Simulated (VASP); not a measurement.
Method: vdW-DF2, VASP's PBE PAW potentials (set 64) (plane waves; VASP).

A VASP calculation is set up with these files.

File KPOINTS:
```
Automatic
0
Gamma
  6 6 4
```

### POSCAR
```
ZrS2
1.0
  1.8899575518  -3.2735025282   0.0000000000
  1.8899575518   3.2735025282   0.0000000000
  0.0000000000   0.0000000000   6.0286112898
Zr S
1 2
Direct
  0.0000000000   0.0000000000   0.0000000000
  0.3333330000   0.6666670000   0.2406077011
  0.6666670000   0.3333330000   0.7593922989
```

### INCAR
```
SYSTEM=ZrS2
PREC=Accurate; ENCUT=520; LREAL=.False.
LASPH=.True.
EDIFF=1E-6; NELM=100; ALGO=Normal
LMAXMIX=4
ISMEAR=0; SIGMA=0.05
GGA=ML; LUSE_VDW=.True.; AGGAC=0.0
ZAB_VDW=-1.8867
IBRION=2; NSW=60; ISIF=3
EDIFFG=-0.02
LWAVE=.False.; LCHARG=.False.
```

POTCAR, in this order: Zr_sv S (PBE.64 set). Program: vasp_std.

Output

OSZICAR:
```
       N       E                     dE             d eps       ncg     rms          rms(c)
DAV:   1     0.189003782173E+03    0.18900E+03   -0.12067E+04   768   0.137E+03
DAV:   2    -0.723863452110E+01   -0.19624E+03   -0.19417E+03  1024   0.314E+02
DAV:   3    -0.176737427677E+02   -0.10435E+02   -0.10423E+02  1344   0.705E+01
DAV:   4    -0.179076818643E+02   -0.23394E+00   -0.23390E+00  1112   0.921E+00
DAV:   5    -0.179147954382E+02   -0.71136E-02   -0.71135E-02  1248   0.122E+00    0.138E+01
DAV:   6    -0.148746843750E+02    0.30401E+01   -0.14107E+01   920   0.190E+01    0.742E+00
DAV:   7    -0.148771680780E+02   -0.24837E-02   -0.66808E-01  1176   0.516E+00    0.420E+00
DAV:   8    -0.148920946963E+02   -0.14927E-01   -0.12515E-01  1008   0.256E+00    0.668E-01
DAV:   9    -0.148947636710E+02   -0.26690E-02   -0.16803E-02  1096   0.843E-01    0.537E-01
DAV:  10    -0.148953429202E+02   -0.57925E-03   -0.15064E-03  1136   0.310E-01    0.211E-01
DAV:  11    -0.148954577945E+02   -0.11487E-03   -0.33163E-04  1000   0.142E-01    0.726E-02
DAV:  12    -0.148954990478E+02   -0.41253E-04   -0.81190E-05  1072   0.825E-02    0.318E-02
DAV:  13    -0.148954999730E+02   -0.92517E-06   -0.27620E-06  1032   0.151E-02
   1 F= -.14895500E+02 E0= -.14895500E+02  d E =-.148955E+02
```

### OUTCAR
```
------------------------ aborting loop because EDIFF is reached ----------------------------------------
  FORCE on cell =-STRESS in cart. coord.  units (eV):
  Direction    XX          YY          ZZ          XY          YZ          ZX
  --------------------------------------------------------------------------------------
  Total       -0.0141102     -0.0141102      0.0174416      0.0000000     -0.0000000      0.0000000
  in kB       -0.3030629     -0.3030629      0.3746145      0.0000000     -0.0000000      0.0000000
  external PRESSURE =      -0.0771704 kB  Pullay stress =       0.0000000 kB
  volume of cell :       74.60
      direct lattice vectors                 reciprocal lattice vectors
     1.889957552 -3.273502528  0.000000000     0.264556206 -0.152741596  0.000000000
     1.889957552  3.273502528  0.000000000     0.264556206  0.152741596  0.000000000
     0.000000000  0.000000000  6.028611290     0.000000000  0.000000000  0.165875680
 POSITION                                       TOTAL-FORCE (eV/Angst)
 -----------------------------------------------------------------------------------
      0.00000      0.00000      0.00000         0.000000      0.000000      0.000000
      1.88996      1.09117      1.45053         0.000000      0.000000      0.001557
      1.88996     -1.09117      4.57808        -0.000000     -0.000000     -0.001557
 -----------------------------------------------------------------------------------
    total drift:                               -0.000000     -0.000000      0.000000
  FREE ENERGIE OF THE ION-ELECTRON SYSTEM (eV)
  ---------------------------------------------------
  free  energy   TOTEN  =       -14.8954999730 eV

  energy  without entropy=      -14.8954999730  energy(sigma->0) =      -14.89549997

 reached required accuracy - stopping structural energy minimisation
```
(Selected blocks of OUTCAR.)

The compound is ZrS2 in the 1T layered structure. It was relaxed first, which changed the volume by +10 %. The start is the result of an earlier pass.
